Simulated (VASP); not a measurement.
A VASP calculation is set up with these files.

**KPOINTS**
```
Automatic mesh
0
Gamma
8 8 4
0 0 0
```

**INCAR**
```
SYSTEM = TiSe2
PREC = Accurate
ENCUT = 400
EDIFF = 1E-6
NELM = 100
ALGO = Normal
LREAL = .FALSE.
LASPH = .TRUE.
ISMEAR = 1
SIGMA = 0.1
GGA = PE
LMAXMIX = 4
LWAVE = .FALSE.
LCHARG = .FALSE.
ISIF = 2
ICHARG = 11
```

**POSCAR**
```
TiSe2
1
    1.7700000000    -3.0657300000     0.0000000000
    1.7700000000     3.0657300000     0.0000000000
    0.0000000000     0.0000000000     6.0100000000
Ti Se
1 2
Direct
  0.0000000000   0.0000000000   0.0000000000
  0.3333330000   0.6666670000   0.2550000000
  0.6666670000   0.3333330000   0.7450000000
```

POTCAR, in this order: Ti_sv Se (PBE.64 set). Program: vasp_std.

What VASP printed:

File standard output:
```
 POSCAR found type information on POSCAR TiSe
 POSCAR found :  2 types and       3 ions
 Reading from existing POTCAR
 Reading from existing POTCAR
 LDA part: xc-table for (Slater+PW92), standard interpolation
 WARNING: stress and forces are not correct
 POSCAR, INCAR and KPOINTS ok, starting setup
 WAVECAR not read
 WARNING: CHGCAR is incomplete

 -----------------------------------------------------------------------------
|                                                                             |
|     EEEEEEE  RRRRRR   RRRRRR   OOOOOOO  RRRRRR      ###     ###     ###     |
|     E        R     R  R     R  O     O  R     R     ###     ###     ###     |
|     E        R     R  R     R  O     O  R     R     ###     ###     ###     |
|     EEEEE    RRRRRR   RRRRRR   O     O  RRRRRR       #       #       #      |
|     E        R   R    R   R    O     O  R   R                               |
|     E        R    R   R    R   O     O  R    R      ###     ###     ###     |
|     EEEEEEE  R     R  R     R  OOOOOOO  R     R     ###     ###     ###     |
|                                                                             |
|     ICHARG>10                                                               |
|                                                                             |
|       ---->  I REFUSE TO CONTINUE WITH THIS SICK JOB ... BYE!!! <----       |
|                                                                             |
 -----------------------------------------------------------------------------
```

Read the log: what went wrong, and how is it fixed?

The cause: ICHARG = 11 asks for a fixed density, but there is no CHGCAR. VASP stops with an error: ERROR: charge density could not be read from file CHGCAR for ICHARG>10 ----> I REFUSE TO CONTINUE WITH THIS SICK JOB ... BYE!!! <---- To mend it, run self-consistently first and keep its CHGCAR, or remove ICHARG. The plain static run on this cell (PBE GGA, plane waves, VASP's PBE PAW potentials (set 64)) converges, and its OSZICAR ends with
```
   1 F= -.18174789E+02 E0= -.18174291E+02  d E =-.149579E-02
```

The compound is TiSe2 in the 1T layered structure. The cell was not relaxed at this level.
